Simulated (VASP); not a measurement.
Level of theory: PBEsol GGA, VASP's PBE PAW potentials (set 64) (plane waves; VASP).

VASP input:

POSCAR:
```
ZrS2
1
    1.5646600002    -2.7100711883    -0.0000000000
    1.5646600002     2.7100711883    -0.0000000000
   -0.0000000000     0.0000000000     5.0561537594
Zr S
1 2
Direct
  0.0000000000   0.0000000000   1.0000000000
  0.3333330000   0.6666670000   0.3166777322
  0.6666670000   0.3333330000   0.6833222678
```

INCAR:
```
! general
SYSTEM =ZrS2
PREC   =Accurate
ENCUT  =500   ! plane-wave cut-off (eV)
LREAL  =.FALSE.
LASPH  =.TRUE.   ! aspherical one-centre terms

! electronic loop
EDIFF  =1E-6   ! SCF stop (eV)
NELM   =100
ALGO   =Normal   ! blocked Davidson
LMAXMIX=4   ! l cut-off of mixed one-centre charges

! smearing
ISMEAR =1   ! Methfessel-Paxton
SIGMA  =0.1   ! width (eV)

! functional
GGA    =PS

! ions
IBRION =2
NSW    =40
ISIF   =3   ! ions, shape and volume
EDIFFG =-0.02   ! ionic stop
PSTRESS=450   ! kbar

! output
LWAVE  =.FALSE.
LCHARG =.FALSE.
```

**KPOINTS**
```
Automatic
0
G
11 11 6
```

POTCAR, in this order: Zr_sv S (PBE.64 set). Program: vasp_std.

The resulting files:

**OUTCAR**
```
 ion  position               nearest neighbor table
   1  0.000  0.000  0.000-   2 2.41   3 2.41   3 2.41   2 2.41   3 2.41   2 2.41
   2  0.333  0.667  0.317-   1 2.41   1 2.41   1 2.41   3 2.59   3 2.59   3 2.59
   3  0.667  0.333  0.683-   1 2.41   1 2.41   1 2.41   2 2.59   2 2.59   2 2.59
  LATTYP: Found a hexagonal cell.
 ALAT       =     3.1293204952
 C/A-ratio  =     1.6157353544
 Subroutine PRICEL returns:
 Original cell was already a primitive cell.
 Subroutine GETGRP returns: Found 12 space group operations
The static configuration has the point symmetry D_3d.
The dynamic configuration has the point symmetry D_3d.
 Subroutine INISYM returns: Found 12 space group operations
 Subroutine IBZKPT returns following result:
 Found     84 irreducible k-points:

 Following reciprocal coordinates:
            Coordinates               Weight
  0.000000  0.000000  0.000000      1.000000
  0.090909  0.000000  0.000000      6.000000
  0.181818  0.000000  0.000000      6.000000
  0.272727  0.000000  0.000000      6.000000
  0.363636  0.000000  0.000000      6.000000
  0.454545  0.000000  0.000000      6.000000
  0.090909  0.090909  0.000000      6.000000
...
```

### OSZICAR
```
       N       E                     dE             d eps       ncg     rms          rms(c)
DAV:   1     0.172451854834E+03    0.17245E+03   -0.12905E+04  2688   0.143E+03
DAV:   2    -0.126450599460E+02   -0.18510E+03   -0.18315E+03  3512   0.339E+02
DAV:   3    -0.210640414690E+02   -0.84190E+01   -0.83126E+01  4560   0.640E+01
DAV:   4    -0.212105650434E+02   -0.14652E+00   -0.14648E+00  3504   0.832E+00
DAV:   5    -0.212145474525E+02   -0.39824E-02   -0.39823E-02  4408   0.101E+00    0.300E+01
DAV:   6    -0.203800281528E+02    0.83452E+00   -0.23202E+00  3632   0.101E+01    0.153E+01
DAV:   7    -0.203156881643E+02    0.64340E-01   -0.88692E-01  3456   0.560E+00    0.295E+00
DAV:   8    -0.203113580996E+02    0.43301E-02   -0.16706E-01  3544   0.240E+00    0.157E+00
DAV:   9    -0.203083491905E+02    0.30089E-02   -0.15999E-02  3456   0.885E-01    0.600E-01
DAV:  10    -0.203081806628E+02    0.16853E-03   -0.18055E-03  3736   0.316E-01    0.221E-01
DAV:  11    -0.203081803785E+02    0.28433E-06   -0.11966E-04  3968   0.924E-02    0.279E-02
DAV:  12    -0.203081804988E+02   -0.12030E-06   -0.71062E-06  3736   0.170E-02
   1 F= -.82646760E+01 E0= -.82646783E+01  d E =-.826468E+01
```

File OUTCAR:
```
------------------------ aborting loop because EDIFF is reached ----------------------------------------
  FORCE on cell =-STRESS in cart. coord.  units (eV):
  Direction    XX          YY          ZZ          XY          YZ          ZX
  --------------------------------------------------------------------------------------
  Total       12.0413687     12.0413738     12.0406609      0.0000000     -0.0000000     -0.0000000
  in kB      449.9201979    449.9203876    449.8937520      0.0000000     -0.0000000     -0.0000000
  external PRESSURE =      -0.0885542 kB  Pullay stress =     450.0000000 kB
  volume of cell :       42.88
      direct lattice vectors                 reciprocal lattice vectors
     1.564660000 -2.710071188  0.000000000     0.319558243 -0.184496999  0.000000000
     1.564660000  2.710071188  0.000000000     0.319558243  0.184496999  0.000000000
     0.000000000  0.000000000  5.056153759     0.000000000  0.000000000  0.197778795
 POSITION                                       TOTAL-FORCE (eV/Angst)
 -----------------------------------------------------------------------------------
      0.00000      0.00000      0.00000        -0.000000     -0.000000      0.000000
      1.56466      0.90336      1.60117        -0.000000      0.000000      0.004108
      1.56466     -0.90336      3.45498         0.000000     -0.000000     -0.004108
 -----------------------------------------------------------------------------------
    total drift:                                0.000000     -0.000000      0.000000
  FREE ENERGIE OF THE ION-ELECTRON SYSTEM (eV)
  ---------------------------------------------------
  free  energy   TOTEN  =       -20.3081804988 eV

  energy  without entropy=      -20.3081873111  energy(sigma->0) =      -20.30818277
  enthalpy is  TOTEN    =        -8.2646760102 eV   P V=       12.0435044886

 reached required accuracy - stopping structural energy minimisation
```
(Selected blocks of OUTCAR.)

### OUTCAR
```
 val. band max:       10.8013252639   @ k =   0.0000   0.1818   0.1667

 cond. band min:      10.8210886208   @ k =   0.0000   0.4545   0.3333


 Fermi energy:        10.8141832941

 k-point     1 :       0.0000    0.0000    0.0000
  band No.  band energies     occupation
      1     -36.9385      2.00000
      2     -15.4922      2.00000
      3     -14.6946      2.00000
      4     -14.6946      2.00000
      5      -5.2748      2.00000
      6      -0.5695      2.00000
      7       3.7389      2.00000
      8       8.1764      2.00000
      9       8.1764      2.00000
     10      11.5021     -0.00000
     11      11.5360     -0.00000
     12      11.5360     -0.00000
     13      12.2756     -0.00000
     14      12.9736      0.00000
     15      12.9736      0.00000
     16      14.6053      0.00000

 k-point     2 :       0.0909    0.0000    0.0000
  band No.  band energies     occupation
      1     -36.9266      2.00000
      2     -15.4665      2.00000
      3     -14.8009      2.00000
      4     -14.7158      2.00000
      5      -5.1165      2.00000
      6      -0.6213      2.00000
      7       3.9498      2.00000
      8       7.8938      2.00000
      9       8.2168      2.00000
     10      10.4427      2.00000
     11      11.0313     -0.00886
     12      11.5784     -0.00000
     13      11.6509     -0.00000
     14      12.9603      0.00000
     15      13.2072      0.00000
     16      15.0206      0.00000

 k-point     3 :       0.1818    0.0000    0.0000
  band No.  band energies     occupation
      1     -36.8946      2.00000
      2     -15.3969      2.00000
      3     -15.0752      2.00000
      4     -14.7722      2.00000
      5      -4.6657      2.00000
      6      -0.7698      2.00000
      7       4.4996      2.00000
      8       7.1490      2.00000
      9       8.2872      2.00000
     10       8.8022      2.00000
     11      10.2000      2.00000
     12      10.5313      2.00047
     13      11.4522     -0.00000
...
```

Without a dispersion term in the relaxation, distances and binding between the weakly bound layers, chains or molecules are unreliable, and so is what depends on them.

The compound is ZrS2 in the 1T layered structure. It was relaxed first under an external pressure of 45 GPa.
